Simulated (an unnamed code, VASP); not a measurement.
**Sb2O3 (relaxed from antimony oxide glass): VASP beside the unnamed code**

Aim: how closely do two programs agree when they are given the same cell, functional and k mesh? The structure shown is the end of the unnamed-code relaxation below.

Calculated with the unnamed code; plane waves, with VASP 6.6.1 beside it; PBE.

**1. Set-up**

The cell holds 100 atoms: 40 Sb and 60 O. Its edges and angles: a = 12.794 Å, b = 13.017 Å, c = 13.084 Å, α = 90.0°, β = 90.0°, γ = 90.0°. As first built, before any earlier steps moved the atoms or strained the cell (in the runner's words): 100 atoms (40 Sb, 60 O) placed at random at 5.05 g/cm^3 and pushed apart to contact distance.

**2. The unnamed code: relaxation, PBE**

The unnamed code runs on its default PAW (the set named soft_2) files.

This run makes the geometry at which the two programs are then compared.

File input.yaml:

```yaml
crystal:
  lattice:
    - [12.4227, 0.0, 0.0]
    - [0.0, 12.4227, 0.0]
    - [0.0, 0.0, 12.4227]
  atoms:
    - { symbol: Sb, position: [0.00433, 0.20226, 0.90229] }
    - { symbol: Sb, position: [0.48823, 0.14321, 0.21855] }
    # ... one line an atom, as in the record's system
kpoints:
  mp_grid: { grid: [1, 1, 1] }
hamiltonian:
  xc: pbe
scf:
  occupations: { method: fermi_dirac, width: 0.05 }
output:
  forces: true
  stress: true
relax:
  f_tol: 0.04
  max_steps: 60
  cell: { stress_tol: 0.1, fix: [alpha, beta, gamma] }
```

On the command line:

```sh
$ dft run input.yaml --threads 32 --pin off --max-ram 92160MiB --backend cuda --events-out ev --progress --plain --runs-dir out --max-vram 78GiB
```

Numbers of over 12 decimals in the logs are rounded to 6 here.

What it wrote:

```text
Engine: dft, aarch64-unknown-linux-gnu
Pseudopotentials: kind: paw
Pseudopotential: Sb, paw, valence charge 15, recommended cutoff 420 eV (normal), Sb.paw
Pseudopotential: O, paw, valence charge 6, recommended cutoff 420 eV (normal), O.paw
[...]
Crystal: 100 atoms, lattice volume = 1917.114 Å³
Basis set: ecut = 420 eV, 37529 PW (Γ), exchange–correlation on 180×180×180 points (8 copies of the dense FFT grid, shifted against one another)
Bands: 580, of which v1, the nominal top of the filled ones, is band 480 counted from 1 (479 counted from 0)
k-points: 1
[...]
relax step   1: F+E_penalty+E_count = -293391.64439868 eV  Δ(F+E_penalty+E_count) = +0.000e0 eV  max|allowed force component| = 1.603e0 eV/Å  Δτ_max = 0.0000 Å  P = +1.769 GPa  Ω = 1917.114 Å³
[... from here on, the SCF cycles and remarks between the steps are left out ...]
relax step   2: F+E_penalty+E_count = -293394.81965137 eV  Δ(F+E_penalty+E_count) = -3.175e0 eV  max|allowed force component| = 8.398e-1 eV/Å  Δτ_max = 0.1948 Å  P = -0.727 GPa  Ω = 2028.814 Å³
relax step   5: F+E_penalty+E_count = -293396.27613003 eV  Δ(F+E_penalty+E_count) = -2.155e-1 eV  max|allowed force component| = 2.002e-1 eV/Å  Δτ_max = 0.2000 Å  P = -0.014 GPa  Ω = 2083.879 Å³
relax step   9: F+E_penalty+E_count = -293396.51553280 eV  Δ(F+E_penalty+E_count) = -1.048e-2 eV  max|allowed force component| = 7.447e-2 eV/Å  Δτ_max = 0.0495 Å  P = -0.000 GPa  Ω = 2089.820 Å³
relax step  13: F+E_penalty+E_count = -293397.16796518 eV  Δ(F+E_penalty+E_count) = -6.319e-1 eV  max|allowed force component| = 4.036e-2 eV/Å  Δτ_max = 0.0000 Å  P = +0.455 GPa  Ω = 2090.850 Å³
relax step  17: F+E_penalty+E_count = -293397.07160250 eV  Δ(F+E_penalty+E_count) = +8.559e-3 eV  max|allowed force component| = 5.449e-2 eV/Å  Δτ_max = 0.0565 Å  P = -0.032 GPa  Ω = 2172.942 Å³
relax step  20: F+E_penalty+E_count = -293397.07435123 eV  Δ(F+E_penalty+E_count) = +4.733e-3 eV  max|allowed force component| = 4.485e-2 eV/Å  Δτ_max = 0.0394 Å  P = +0.017 GPa  Ω = 2175.950 Å³
relax step  21: F+E_penalty+E_count = -293397.06776626 eV  Δ(F+E_penalty+E_count) = +6.585e-3 eV  max|allowed force component| = 3.611e-2 eV/Å  Δτ_max = 0.0369 Å  P = -0.020 GPa  Ω = 2179.041 Å³
relax step  22: F+E_penalty+E_count = -293397.33307902 eV  Δ(F+E_penalty+E_count) = -2.653e-1 eV  max|allowed force component| = 3.639e-2 eV/Å  Δτ_max = 0.0000 Å  P = +0.049 GPa  Ω = 2179.041 Å³
basis re-selected at this cell: Δ(F+E_penalty+E_count) = -2.653e-1 eV, ΔP = +0.069 GPa vs the last step (what re-selecting the basis moved, of the pressure what is left beyond the Pulay correction that the steps carried, after the strain that the cell walked since its last selection, with what the two solves' SCF thresholds leave and, on support functions, any second-order correction that the steps lacked; it is no m [...]
SCF converged after 7 iterations
Free energy (F): -293397.333079 eV
Internal energy: -293397.333079 eV  (E = F + TS)
E sigma→0 (E₀):  -293397.333079 eV
Fermi energy:    5.879077 eV
--- Forces (eV/Å), atoms counted from 1 ---
  max |Σ_I F_I| component: 8.08e-6 eV/Å
--- Stress (GPa, compression-positive) ---
        0.020738      -0.396205       0.292409
       -0.396205       0.060217       0.029058
        0.292409       0.029058       0.065424
  P = ⅓ Tr σ = 0.0488 GPa (0.488 kbar)
--- Band table (eV) ---
--- Relaxed structure (20 steps of the walk, 20 accepted, 2 SCFs on fresh bases) ---
  F+E_penalty+E_count = -293397.33307902 eV   max|allowed force component| = 3.639e-2 eV/Å   (the final SCF, on the basis selected at the relaxed cell)
  cell:  # Å, volume = 2179.0406 Å³
    - [12.793868, 0, 0]
    - [0, 13.016932, 0]
    - [0, 0, 13.084430]
  atoms:
    [... one line an atom ...]
```

Elapsed: 19 s, on 1 × NVIDIA GB200 (shared by up to 2 runs) with 32 threads of Arm Neoverse V2, shared host; peak memory 1.3 GiB.

**3. VASP: single point, PBE**

The same cell, functional, mesh and smearing now go to VASP, with its own data sets.

Lines of VASP's logs that name or quote its potential files are left out.

File INCAR:

```
SYSTEM = Sb2O3
PREC = Accurate
ENCUT = 520
EDIFF = 1E-06
NELM = 120
ISMEAR = -1
SIGMA = 0.05
LREAL = Auto
ALGO = Normal
GGA = PE
NBANDS = 352
LORBIT = 11
LWAVE = .FALSE.
LCHARG = .FALSE.
ISIF = 2
LASPH = .TRUE.
GGA_COMPAT = .FALSE.
EFERMI = MIDGAP
NCORE = 2
```

File POSCAR:

```
Sb2O3
1.0
   12.7938680000      0.0000000000      0.0000000000
    0.0000000000     13.0169320000      0.0000000000
    0.0000000000      0.0000000000     13.0844300000
Sb O
40 60
Direct
    0.0036600000      0.2155100000      0.8928400000
    0.4813100000      0.1145500000      0.2282500000
    0.5513700000      0.0869400000      0.8367900000
    0.0708700000      0.3694800000      0.3516100000
    0.3339100000      0.4942600000      0.7402400000
    0.0685000000      0.3686200000      0.6682600000
    0.6334400000      0.3123600000      0.0849400000
    0.0256600000      0.0348300000      0.2356500000
    0.9750900000      0.5579600000      0.5344700000
    0.8493400000      0.8710400000      0.7077000000
    0.3015900000      0.1626500000      0.7232600000
    0.0259500000      0.0834700000      0.6774200000
    0.3599700000      0.8890200000      0.7468400000
    0.1251900000      0.8160200000      0.4376400000
    0.8467600000      0.8973600000      0.4053900000
    0.7057700000      0.9786400000      0.1959200000
    0.7520100000      0.4667500000      0.3212000000
    0.3108400000      0.6655100000      0.2769400000
    0.8250300000      0.1651300000      0.4253100000
    0.2638100000      0.4230700000      0.1596000000
    0.0595400000      0.8597600000      0.9352700000
    0.5696600000      0.6666100000      0.2431100000
    0.7905100000      0.1001400000      0.9676000000
    0.6606800000      0.5774500000      0.8515500000
    0.7762500000      0.8162600000      0.9795300000
    0.2540000000      0.1239600000      0.3653800000
    0.2576100000      0.9105800000      0.1264700000
    0.3671200000      0.6077800000      0.9984300000
    0.9943200000      0.6218000000      0.2668700000
    0.5170300000      0.8953600000      0.0062900000
[... 64 atom lines left out ...]
    0.3264200000      0.1314900000      0.2301900000
    0.5771100000      0.8138100000      0.4779200000
    0.2534400000      0.3358400000      0.0348300000
    0.8468100000      0.1554700000      0.2724600000
    0.9646900000      0.4053200000      0.5569800000
    0.7013400000      0.5592000000      0.7071900000
```

File KPOINTS:

```
Automatic mesh
0
Gamma
1 1 1
0 0 0
```

Potentials, in the order of the species: Sb and O (PBE family, release 64).

On the command line:

```sh
$ mpirun -np 8 vasp_gam
```

What it wrote:

```text
[banner, memory and clock lines left out]
running    8 mpi-ranks, on    1 nodes
[...]
LDA part: xc-table for (Slater+PW92), standard interpolation
 POSCAR, INCAR and KPOINTS ok, starting setup
[...]
entering main loop
       N       E                     dE             d eps       ncg     rms          rms(c)
DAV:   1     0.644467680621E+04    0.64447E+04   -0.26804E+05   712   0.146E+03
DAV:   2     0.231277899734E+03   -0.62134E+04   -0.59292E+04   920   0.317E+02
DAV:   3    -0.678381769820E+03   -0.90966E+03   -0.89968E+03   792   0.146E+02
DAV:   4    -0.708325709366E+03   -0.29944E+02   -0.29662E+02   848   0.275E+01
[...]
DAV:  17    -0.587387312204E+03    0.41667E-05   -0.45989E-05  1008   0.163E-02    0.130E-02
DAV:  18    -0.587387312396E+03   -0.19286E-06   -0.14542E-05   800   0.750E-03    0.660E-03
DAV:  19    -0.587387312524E+03   -0.12742E-06   -0.39450E-06   696   0.393E-03
   1 F= -.58738731E+03 E0= -.58738731E+03  d E =-.392403E-10
```

Hardware: 8 MPI ranks of Intel Xeon Platinum 8488C (Sapphire Rapids), shared host.

From OUTCAR (step 3):

```text
  Total       -0.5255185     -0.0313433      0.0999919     -5.5875340      0.1117075      3.9929098
  in kB       -0.3863966     -0.0230457      0.0735208     -4.1083312      0.0821349      2.9358561
  external PRESSURE =      -0.1119738 kB  Pullay stress =       0.0000000 kB

 POSITION                                       TOTAL-FORCE (eV/Angst)
 -----------------------------------------------------------------------------------
      0.04683      2.80528     11.68230        -0.001566      0.051265     -0.007753
      6.15782      1.49109      2.98652         0.027843     -0.063577     -0.020277
      7.05415      1.13169     10.94892         0.024276     -0.027968     -0.015400
      0.90670      4.80950      4.60062         0.014816      0.017747      0.046655
[...]
10.18469     11.37407      3.46018         0.007352     -0.017215     -0.027722
      3.53021      3.53904      5.12347         0.001246      0.033045     -0.005239
      8.96863     11.44332      8.72561         0.005819     -0.020790      0.007667
      8.85975      3.16689      5.43645        -0.035828      0.018071     -0.017593
      2.46026     10.78973      0.19090        -0.007081     -0.029995     -0.013003
      1.39683      7.18431      7.89580         0.077472      0.029579      0.075858
      5.63583      6.13996     12.98604        -0.005948     -0.012895      0.001342
      3.13846      7.20604      1.03262        -0.023380     -0.004544     -0.003125
      1.45952      5.39435      2.74878        -0.019227      0.013556     -0.028539
[...]
-----------------------------------------------------------------------------------
    total drift:                                0.017846      0.004546      0.009239

  FREE ENERGIE OF THE ION-ELECTRON SYSTEM (eV)
  ---------------------------------------------------
  free  energy   TOTEN  =      -587.3873125239 eV

  energy  without entropy=     -587.3873125239  energy(sigma->0) =     -587.38731252

[... 3 further parts left out ...]
[key lines of the parts left out:]
E-fermi :   3.6776
```

The run ends at a pressure of -0.01 GPa, with forces up to 0.12 eV/Å.

**4. Comparison**

Known differences besides the potentials themselves: the data sets hold 960 valence electrons in the unnamed code (on its default PAW (the set named soft_2) files) and 560 in VASP; the cutoff is 420 eV in the unnamed code and 520 eV in VASP (PREC = Accurate, projectors in real space). Total energies have different zeros and are not compared.

Compared:

```
              quantity  unnamed  VASP  difference
gap on the k mesh (eV)   2.616  2.589      +0.028
```

A gap on the mesh is an upper bound, since the band edges may lie between its points.

**5. Results**

```
difference in gap on the k mesh (single point, PBE) : 0.028 eV
```

What this shows: The difference in gap on the k mesh is 0.028 eV (single point, PBE), within the 0.08 eV picked in this series as the mark of a large difference. The data sets hold unlike numbers of valence electrons (960 in the unnamed code and 560 in VASP), so part of the differences may come from the potentials. Such differences can come from data sets, numerical settings and the points named under the comparisons, not from the functional's error against experiment.

[Lines on the potential files, build, host, timing and source positions are cut from VASP's logs without a mark.]

[Logs are printed without paths, hosts, clocks, repeated set-up lines and the standing remarks that a program may print on its own settings, such as how far it seeks lower states.]

[Hosts, paths, dates, database ids (printed as entryN), source tags and the programs' standing remarks are cut or masked in the printed files.]

[VASP runs that did not converge can be left out without a line of their own.]
